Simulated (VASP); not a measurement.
These are optB86b-vdW, VASP's PBE PAW potentials (set 64) (plane waves; VASP) values and carry that method's errors.

VASP input:

KPOINTS:
```
Automatic mesh
0
Gamma
13 13 13
0 0 0
```

### INCAR
```
SYSTEM=TiN
PREC=Accurate; ENCUT=520; LREAL=.False.
LASPH=.True.
EDIFF=1E-6; NELM=100; ALGO=Normal
LMAXMIX=4
ISMEAR=1; SIGMA=0.1
GGA=MK; LUSE_VDW=.True.; AGGAC=0.0
PARAM1=0.1234; PARAM2=1.0
IBRION=2; NSW=60; ISIF=3
EDIFFG=-0.01
LWAVE=.False.; LCHARG=.False.
```

### POSCAR
```
TiN
1
    0.0000000000     2.1200000000     2.1200000000
    2.1200000000     0.0000000000     2.1200000000
    2.1200000000     2.1200000000     0.0000000000
Ti N
1 1
Direct
  0.0000000000   0.0000000000   0.0000000000
  0.5000000000   0.5000000000   0.5000000000
```

POTCAR, in this order: Ti_sv N (PBE.64 set). Program: vasp_std.

**Question.** What will the output report for the number of irreducible k-points (NKPTS), largest plane-wave count, number of space-group operations, FFT grid (NGX, NGY, NGZ)?

**Answer.** 
| Quantity | Value |
|---|---|
| number of irreducible k-points (NKPTS) | 84 |
| largest plane-wave count | 533 |
| number of space-group operations | 48 |
| FFT grid (NGX, NGY, NGZ) | 24 × 24 × 24 |

The compound is TiN in the rock salt structure. This run relaxes it. Symmetry was kept, so distortions that lower it aren't found. The electron count is odd and the run is not spin-polarised, which forces a metal.
